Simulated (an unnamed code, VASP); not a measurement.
## SnSe: VASP beside the unnamed code

Aim: how closely do two programs agree when they are given the same cell, functional and k mesh? The cell is generated by rule, not measured, and may not be a known phase. The cell is taken from a series of runs on this material, whose earlier steps may have relaxed, scaled, displaced or heated it; both programs get it as it stands.

Calculated with the unnamed code; plane waves, with VASP 6.6.1 beside it; PBEsol.

The structure was built from a prototype and need not be the compound's stable phase.

### 1. The starting structure

The structure is tetragonal, space group I-42m (No. 121). The conventional cell has a = 6.659 Å, b = 6.659 Å, c = 13.319 Å, α = 90.00°, β = 90.00°, γ = 90.00°. Sn has 4 Se at 2.86 to 2.91 Å nearest. Nearest to Se lie 4 Sn at 2.88 Å. Nearest to Se lie 4 Sn at 2.86 to 2.91 Å. Farther neighbours and most contacts between anions are not listed.

As a file:

```cif
data_structure
_symmetry_space_group_name_H-M 'I-42m'
_symmetry_Int_Tables_number 121
_cell_length_a 6.6593
_cell_length_b 6.6593
_cell_length_c 13.3185
_cell_angle_alpha 90.000
_cell_angle_beta 90.000
_cell_angle_gamma 90.000
_cell_volume 590.62
loop_
_atom_site_label
_atom_site_type_symbol
_atom_site_symmetry_multiplicity
_atom_site_Wyckoff_symbol
_atom_site_fract_x
_atom_site_fract_y
_atom_site_fract_z
_atom_site_occupancy
Sn1 Sn 8 i 0.75223 0.75223 0.37500 1
Se1 Se 4 c 0.50000 0.00000 0.50000 1
Se2 Se 4 e 0.00000 0.00000 0.75601 1
```

### 2. VASP: single point, PBEsol, pair 1

A single point takes one fixed geometry, so differences don't come from the geometry; what else differs is listed under the comparison.

Lines of VASP's logs that name or quote its potential files are left out.

Input file INCAR:

```
SYSTEM = SnSe
PREC = Accurate
ENCUT = 500
EDIFF = 1E-06
NELM = 120
ISMEAR = 1
SIGMA = 0.15
LREAL = .FALSE.
ALGO = Normal
GGA = PS
NBANDS = 49
LORBIT = 11
LWAVE = .FALSE.
LCHARG = .FALSE.
ISIF = 2
LASPH = .TRUE.
GGA_COMPAT = .FALSE.
KPAR = 2
```

Input file POSCAR:

```
SnSe
1.0
    0.0000000000      0.0000000000     -6.6592634289
    6.6592634289      0.0000000000      0.0000000000
    3.3296317145     -6.6592634289     -3.3296317145
Sn Se
4 4
Direct
    0.5022251163      0.4977748837      0.0000000000
    0.9977748837      0.0022251163      0.0000000000
    0.2522251163      0.7522251163      0.5000000000
    0.7477748837      0.2477748837      0.5000000000
    0.6250000000      0.6250000000      0.2500000000
    0.1250000000      0.1250000000      0.2500000000
    0.3689933297      0.8689933297      0.7620133406
    0.8810066703      0.3810066703      0.7379866594
```

Input file KPOINTS:

```
Automatic mesh
0
Gamma
6 6 6
0 0 0
```

PAW data sets: Sn_d and Se (PBE family, release 64).

The run is started by

```sh
$ mpirun -np 2 vasp_std
```

Numbers of over 12 decimals in the logs are rounded to 6 here.

Log:

```text
[banner, memory and clock lines left out]
running    2 mpi-ranks, on    1 nodes
 distrk:  each k-point on    1 cores,    2 groups
 distr:  one band on    1 cores,    1 groups

 POSCAR found type information on POSCAR SnSe
 POSCAR found :  2 types and       8 ions
|                                                                             |
|               ----> ADVICE to this user running VASP <----                  |
|                                                                             |
|     You enforced a specific xc type in the INCAR file but a different       |
|     [... a line on the potential file left out ...]
|     I HOPE YOU KNOW WHAT YOU ARE DOING!                                     |
|                                                                             |

 LDA part: xc-table for (Slater+PW92), standard interpolation
 POSCAR, INCAR and KPOINTS ok, starting setup
 FFT: planning ... GRIDC
 FFT: planning ... GRID_SOFT
 FFT: planning ... GRID
 WAVECAR not read
 entering main loop
       N       E                     dE             d eps       ncg     rms          rms(c)
DAV:   1     0.804169067284E+03    0.80417E+03   -0.35271E+04  3005   0.180E+03
DAV:   2     0.101552609412E+03   -0.70262E+03   -0.68343E+03  2980   0.504E+02
DAV:   3    -0.246556233042E+02   -0.12621E+03   -0.12028E+03  3541   0.190E+02
DAV:   4    -0.341103459268E+02   -0.94547E+01   -0.92202E+01  3424   0.509E+01
DAV:   5    -0.344564151513E+02   -0.34607E+00   -0.34487E+00  4082   0.990E+00    0.681E+00
DAV:   6    -0.332921921221E+02    0.11642E+01   -0.25048E+00  3923   0.640E+00    0.429E+00
DAV:   7    -0.332834447790E+02    0.87473E-02   -0.59426E-01  3750   0.208E+00    0.196E+00
DAV:   8    -0.332821066642E+02    0.13381E-02   -0.71801E-02  4078   0.157E+00    0.355E-01
DAV:   9    -0.332798860058E+02    0.22207E-02   -0.21952E-02  3758   0.686E-01    0.122E-01
DAV:  10    -0.332807431613E+02   -0.85716E-03   -0.23169E-03  3487   0.200E-01    0.537E-02
DAV:  11    -0.332810211748E+02   -0.27801E-03   -0.56213E-04  3328   0.872E-02    0.148E-02
DAV:  12    -0.332810571638E+02   -0.35989E-04   -0.15877E-04  3998   0.434E-02    0.126E-02
DAV:  13    -0.332810532615E+02    0.39023E-05   -0.51157E-05  4000   0.374E-02    0.422E-03
DAV:  14    -0.332810537726E+02   -0.51113E-06   -0.58649E-06  2696   0.123E-02
   1 F= -.33281054E+02 E0= -.33281686E+02  d E =0.189705E-02
```

OUTCAR, selected parts (step 2):

```text
ion  position               nearest neighbor table
   1  0.502  0.498  0.000-   7 2.86   6 2.88   5 2.88   8 2.91
   2  0.998  0.002  0.000-   7 2.86   5 2.88   6 2.88   8 2.91
   3  0.252  0.752  0.500-   8 2.86   6 2.88   5 2.88   7 2.91
   4  0.748  0.248  0.500-   8 2.86   6 2.88   5 2.88   7 2.91
   5  0.625  0.625  0.250-   2 2.88   4 2.88   3 2.88   1 2.88
   6  0.125  0.125  0.250-   1 2.88   4 2.88   3 2.88   2 2.88
   7  0.369  0.869  0.762-   1 2.86   2 2.86   4 2.91   3 2.91
   8  0.881  0.381  0.738-   3 2.86   4 2.86   2 2.91   1 2.91

  LATTYP: Found a body centered tetragonal cell.
 ALAT       =     6.6592634289
 C/A-ratio  =     2.0000000000

 Subroutine GETGRP returns: Found  8 space group operations
 (whereof  2 operations were pure point group operations)

The static configuration has the point symmetry C_1h.
 The point group associated with its full space group is D_2d.

 Found     30 irreducible k-points:

   k-points           NKPTS =     30   k-points in BZ     NKDIM =     30   number of bands    NBANDS=     49

   dimension x,y,z NGX =    50 NGY =   50 NGZ =   60
   dimension x,y,z NGXF=   100 NGYF=  100 NGZF=  120

   ENCUT  =  500.0 eV  36.75 Ry    6.06 a.u.  12.14 12.14 14.87*2*pi/ulx,y,z

   NELECT =      80.0000    total number of electrons

 k-points in reciprocal lattice and weights: Automatic mesh
   0.00000000  0.00000000  0.00000000       0.005
   0.16666667  0.00000000  0.00000000       0.037
   0.33333333  0.00000000  0.00000000       0.037
   0.50000000  0.00000000  0.00000000       0.019
   0.16666667  0.16666667  0.00000000       0.037
   0.33333333  0.16666667  0.00000000       0.074
   0.50000000  0.16666667  0.00000000       0.074
  -0.33333333  0.16666667 -0.00000000       0.074
  -0.16666667  0.16666667  0.00000000       0.019
[...]
-0.16666667 -0.16666667  0.33333333       0.019
   0.00000000  0.00000000  0.50000000       0.005

 average (electrostatic) potential at core
       1-103.9793       2-103.9793       3-103.9793       4-103.9793       5 -55.1061
       6 -55.1061       7 -55.1021       8 -55.1021

 E-fermi :   3.1008

 k-point     1 :       0.0000    0.0000    0.0000
  band No.  band energies     occupation
    ...
     35       0.7407      2.00000
     36       0.7407      2.00000
     37       0.7416      2.00000
     38       2.4590      2.00000
     39       2.9947      1.92486
     40       3.1939      0.14212
     41       3.1939      0.14212
     42       4.5526     -0.00000
     43       4.5681     -0.00000
     44       4.5681     -0.00000
    ...

 k-point     2 :       0.1667    0.0000    0.0000
  band No.  band energies     occupation
    ...
     36       0.6545      2.00000
     37       0.9871      2.00000
     38       2.6293      2.00008
     39       2.8760      2.05540
     40       2.9632      2.02871
     41       3.2690     -0.06712
     42       4.3739     -0.00000
     43       4.4602     -0.00000
     44       4.6576     -0.00000
     45       4.7254     -0.00000
    ...

 k-point     3 :       0.3333    0.0000    0.0000
  band No.  band energies     occupation
    ...
     36       0.4371      2.00000
     37       1.4959      2.00000
     38       2.5133      2.00000
     39       2.5294      2.00000
     40       2.8825      2.05915
     41       4.0009     -0.00000
     42       4.1140     -0.00000
     43       4.1902     -0.00000
     44       4.8651     -0.00000
     45       5.1562     -0.00000
    ...

  Total       -0.0882619     -0.0264265     -0.0882619      0.0000000     -0.0000000     -0.0000000
  in kB       -0.4788565     -0.1433744     -0.4788565      0.0000000     -0.0000000     -0.0000000
  external PRESSURE =      -0.3670291 kB  Pullay stress =       0.0000000 kB

  energy-cutoff  :      500.00
  volume of cell :      295.31
      direct lattice vectors                 reciprocal lattice vectors
     0.000000000  0.000000000 -6.659263429     0.000000000  0.075083379 -0.150166758
     6.659263429  0.000000000  0.000000000     0.150166758  0.075083379  0.000000000
     3.329631715 -6.659263429 -3.329631715     0.000000000 -0.150166758  0.000000000

 POSITION                                       TOTAL-FORCE (eV/Angst)
 -----------------------------------------------------------------------------------
      3.31481      0.00000     -3.34445        -0.018822     -0.004233     -0.018822
      0.01482      0.00000     -6.64445         0.018822     -0.004233      0.018822
      6.67408     -3.32963     -3.34445         0.018822      0.004233     -0.018822
      3.31481     -3.32963     -6.64445        -0.018822      0.004233      0.018822
      4.99445     -1.66482     -4.99445         0.000000      0.000000      0.000000
      1.66482     -1.66482     -1.66482         0.000000      0.000000      0.000000
      8.32408     -5.07445     -4.99445         0.000000     -0.053107     -0.000000
      4.99445     -4.91445     -8.32408        -0.000000      0.053107      0.000000
 -----------------------------------------------------------------------------------
    total drift:                                0.000000      0.000000     -0.000000

  FREE ENERGIE OF THE ION-ELECTRON SYSTEM (eV)
  ---------------------------------------------------
  free  energy   TOTEN  =       -33.2810537726 eV

  energy  without entropy=      -33.2829508273  energy(sigma->0) =      -33.28168612

 total charge
# of ion       s       p       d       tot
------------------------------------------
    1        1.398   0.694   9.974  12.066
    2        1.398   0.694   9.974  12.066
    3        1.398   0.694   9.974  12.066
    4        1.398   0.694   9.974  12.066
    5        1.491   2.282   0.019   3.791
    6        1.491   2.282   0.019   3.791
    7        1.491   2.282   0.019   3.792
    8        1.491   2.282   0.019   3.792
--------------------------------------------------
tot         11.554  11.904  39.973  63.431

[... 3 further parts left out ...]
```

The run ends at a pressure of -0.04 GPa, with forces up to 0.053 eV/Å.

### 3. The unnamed code: single point, PBEsol, pair 1

The unnamed code runs on its default PAW (the set named soft_2) files.

The same cell, functional, mesh and smearing now go to the unnamed code, which takes its cutoff from its data sets.

Input file input.yaml:

```yaml
crystal:
  lattice:
    - [0.0, 0.0, -6.6592634289]
    - [6.6592634289, 0.0, 0.0]
    - [3.3296317145, -6.6592634289, -3.3296317145]
  atoms:
    - { symbol: Sn, position: [0.5022251163, 0.4977748837, 0.0] }
    - { symbol: Sn, position: [-0.0022251163, 0.0022251163, 0.0] }
    - { symbol: Sn, position: [0.2522251163, 0.7522251163, 0.5] }
    - { symbol: Sn, position: [0.7477748837, 0.2477748837, 0.5] }
    - { symbol: Se, position: [0.625, 0.625, 0.25] }
    - { symbol: Se, position: [0.125, 0.125, 0.25] }
    - { symbol: Se, position: [0.3689933297, 0.8689933297, 0.7620133406] }
    - { symbol: Se, position: [0.8810066703, 0.3810066703, 0.7379866594] }
kpoints:
  mp_grid: { grid: [6, 6, 6] }
hamiltonian:
  xc: pbesol
scf:
  occupations: { method: methfessel_paxton, width: 0.15 }
output:
  forces: true
  stress: true
  eigenvalues: true
```

The run is started by

```sh
$ dft run input.yaml --threads 4 --pin off --max-ram 7168MiB --backend cpu --events-out ev --progress --plain --runs-dir out
```

Log:

```text
Engine: dft, aarch64-unknown-linux-gnu
Pseudopotentials: kind: paw
Pseudopotential: Sn, paw, valence charge 14, recommended cutoff 420 eV (normal), Sn.paw
Pseudopotential: Se, paw, valence charge 16, recommended cutoff 420 eV (normal), Se.paw
Functional definition: PBEsol
  exchange = pbesol_x
  correlation = pbesol_c
Crystal: 8 atoms, lattice volume = 295.310 Å³
Basis set: ecut = 420 eV, 5783 PW (Γ), exchange–correlation on 90×90×120 points (8 copies of the dense FFT grid, shifted against one another)
Bands: 72, of which v1, the nominal top of the filled ones, is band 60 counted from 1 (59 counted from 0)
Symmetry: 8 space group operations
Space group: I-42m (ITA 121), of the structure as read, at distance tolerance 6.7e-5 Å
k-points: 30 of 216 (time reversal used)
Non-local potential: Sn, projectors of the file, l = 0: 2, l = 1: 2, l = 2: 2, l = 3: 2
Non-local potential: Se, projectors of the file, l = 0: 2, l = 1: 2, l = 2: 3, l = 3: 1
PAW form: soft (Blöchl's): semilocal exchange-correlation on the pseudo side does not see the compensation charge
PAW frozen core: Sn, regenerated for the run's functional, and the local potential with it (the file was generated under x = pbe(κ = 0.804, μ = 0.219515), c = pbe(β = 0.066725))
PAW frozen core: Se, regenerated for the run's functional, and the local potential with it (the file was generated under x = pbe(κ = 0.804, μ = 0.219515), c = pbe(β = 0.066725))
PAW one-centre angular grid: Sn, 590 points (default); XC on 64 Gauss nodes
PAW one-centre angular grid: Se, 590 points (default); XC on 64 Gauss nodes
Initial density: superposition of atomic densities (neutral atoms: chi_scale 0, normalization atom), corrected by the library's trained network
Initial wavefunctions: pseudopotential atomic-orbital guess
Functional: x = pbesol(κ = 0.804, μ = 0.123457), c = pbesol(β = 0.046)
SCF iter   1: F=—  HF=-45496.789878 eV  |F-HF|=—  |Δ(HF+E_count)|=         —  Δρ=1.43e-3  dr2=4.12e-3  ethr=1.77e-3  ⟨swp⟩=6.1  Hψ=7804  notcnv=0
preconditioner: auto → LDOS  [metal: Δε(μ)=0.078 eV  Ē_g=7.960 eV  σ=0.150 eV  W_gap=0.42  n_scr=68 (ndim 8)  ℏωp=13.7 eV  f_vac=0.183  D(μ)=1.46/eV (n_scr^D=2)  β→1.0]
SCF iter   2: F=—  HF=-45496.787362 eV  |F-HF|=—  |Δ(HF+E_count)|=   2.52e-3  S|Δr|=    0.00e0  Δρ=5.24e-4  dr2=7.65e-4  ethr=3.44e-6  ⟨swp⟩=2.0  Hψ=4309  notcnv=0
preconditioner: auto → none  [metal: Δε(μ)=0.076 eV  Ē_g=7.957 eV  σ=0.150 eV  W_gap=0.41  n_scr=68 (ndim 8)  ℏωp=13.7 eV  f_vac=0.187  D(μ)=1.43/eV (n_scr^D=0)  β→0.5]
SCF iter   3: F=—  HF=-45496.786504 eV  |F-HF|=—  |Δ(HF+E_count)|=   8.58e-4  S|Δr|=    0.00e0  Δρ=1.98e-4  dr2=9.69e-5  ethr=6.37e-7  ⟨swp⟩=2.0  Hψ=3801  notcnv=0
SCF iter   4: F=—  HF=-45496.786585 eV  |F-HF|=—  |Δ(HF+E_count)|=   8.15e-5  S|Δr|=    0.00e0  Δρ=7.06e-5  dr2=3.57e-5  ethr=8.08e-8  ⟨swp⟩=2.0  Hψ=3214  notcnv=0
SCF iter   5: F=—  HF=-45496.786606 eV  |F-HF|=—  |Δ(HF+E_count)|=   2.04e-5  S|Δr|=    0.00e0  Δρ=4.28e-5  dr2=9.79e-6  ethr=2.97e-8  ⟨swp⟩=2.0  Hψ=2616  notcnv=0
SCF iter   6: F=—  HF=-45496.786604 eV  |F-HF|=—  |Δ(HF+E_count)|=   1.86e-6  S|Δr|=    0.00e0  Δρ=1.92e-5  dr2=1.14e-6  ethr=8.16e-9  ⟨swp⟩=3.0  Hψ=3344  notcnv=0
SCF iter   7: F=—  HF=-45496.786604 eV  |F-HF|=—  |Δ(HF+E_count)|=   2.37e-7  S|Δr|=    0.00e0  Δρ=1.11e-5  dr2=6.65e-7  ethr=9.53e-10  ⟨swp⟩=2.0  Hψ=3216  notcnv=0
SCF iter   8: F=-45496.786604 eV  HF=-45496.786604 eV  |F-HF|=6.24e-8  |Δ(HF+E_count)|=   9.65e-8  S|Δr|=    0.00e0  Δρ=4.10e-6  dr2=7.81e-8  ethr=8.33e-11  ⟨swp⟩=8.1  Hψ=9797  notcnv=0
SCF 1 converged in 8 iterations: F = -45496.786604 eV  dr2 = 7.81e-8
  greatest PAW one-centre occupation: 1.000 electrons in one spin orbital (limit 2), on the Se atom at site 6 (counted from 0), in its partial waves of l = 2
SCF converged after 8 iterations
Stability not checked: this state was not tested for a lower state beside it, because cold or Methfessel-Paxton smearing, or corrected tetrahedra, fill the levels in a way that the test cannot read (fill_not_monotonic; see scf.lower_state_search)
Free energy (F): -45496.786604 eV
Harris-Foulkes:  -45496.786604 eV  (|F-HF|=6.24e-8)
Internal energy: -45496.788513 eV  (E = F + TS)
E sigma→0 (E₀):  -45496.787081 eV
Entropy (-TS):   0.001909 eV (0.239 meV/atom)
Fermi energy:    5.677844 eV
--- Per-component energies (eV) ---
  E_band       = -2315.213482
  E_kinetic    = 1212.478099
  E_local      = -16381.271393  (includes V_loc(G=0)·N_el)
  E_nonlocal   = -2495.628373
  E_hartree    = 8323.313778
  E_xc         = -1930.564667
  E_vxc        = -778.056188  (∫ρ·V_xc dr)
  E_paw        = -23714.103273  (= ΣΔE_a)
  E_vpaw       = -519.365155  (= ΣTr[D̂ρ^β])
  E_aug_tail   = -0.002318  (compensation charges beyond the density's cutoff)
  E_ewald      = -10516.183526
  E_core_change = 5.173161  (= ΣΔE_core)
  E_smearing   = 0.001909  (= −TS)
  E_closure    = -0.000000  (closes the sum)
  Σ components = -45496.786604   (vs F -45496.786604, Δ=0.00e0)
--- Forces (eV/Å), atoms counted from 1 ---
  atom   1  Sn    -0.01748297    -0.00436627    -0.01748297
  atom   2  Sn     0.01748297    -0.00436627     0.01748297
  atom   3  Sn     0.01748297     0.00436627    -0.01748297
  atom   4  Sn    -0.01748297     0.00436627     0.01748297
  atom   5  Se    -0.00000000     0.00000000    -0.00000000
  atom   6  Se    -0.00000000     0.00000000    -0.00000000
  atom   7  Se     0.00000000    -0.05601679    -0.00000000
  atom   8  Se    -0.00000000     0.05601679     0.00000000
  max |Σ_I F_I| component: 3.53e-17 eV/Å
--- Stress (GPa, compression-positive) ---
       -0.060035      -0.000000       0.000000
       -0.000000      -0.026298       0.000000
        0.000000       0.000000      -0.060035
  P = ⅓ Tr σ = -0.0488 GPa (-0.488 kbar)
--- Band table (eV; the first three rows and the last of 30) ---
  k-point 0: bands = [... 56 lower, 3.3183, 5.0360, 5.5734, 5.7691, 5.7691, 7.1330, 7.1485, 7.1485, ... 8 higher]
  k-point 1: bands = [... 56 lower, 3.5716, 5.0244, 5.5782, 5.5782, 5.6279, 6.5300, 6.5372, 6.9096, ... 8 higher]
  k-point 2: bands = [... 56 lower, 4.1178, 4.9364, 5.2144, 5.2144, 5.7532, 5.8396, 5.8823, 6.4621, ... 8 higher]
  k-point 29: bands = [... 56 lower, 3.8854, 3.8878, 4.4593, 4.4605, 7.6885, 7.7161, 7.8203, 7.8792, ... 8 higher]
```

The job ended after 12 s (4 threads of Arm Neoverse V2, shared host).

The run ends at a pressure of -0.05 GPa, with forces up to 0.056 eV/Å.

### 4. Differences

Known differences besides the potentials themselves: the data sets hold 120 valence electrons in the unnamed code (on its default PAW (the set named soft_2) files) and 80 in VASP; the cutoff is 420 eV in the unnamed code and 500 eV in VASP; the unnamed code makes its cores anew for this functional, VASP keeps those of its PBE data sets. Total energies have different zeros and are not compared.

The two programs side by side:

| quantity | unnamed code | VASP | difference |
| --- | --- | --- | --- |
| pressure (GPa) | -0.05 | -0.04 | -0.01 |

The largest component of a force difference here is 3 meV/Å.

[end of part 1 of 2]

[Lines on the potential files, build, host, timing and source positions are cut from VASP's logs without a mark.]

[Logs are printed without paths, hosts, clocks, repeated set-up lines and the standing remarks that a program may print on its own settings, such as how far it seeks lower states.]

[Hosts, paths, dates, database ids (printed as entryN), source tags and the programs' standing remarks are cut or masked in the printed files.]

[VASP runs that did not converge can be left out without a line of their own.]
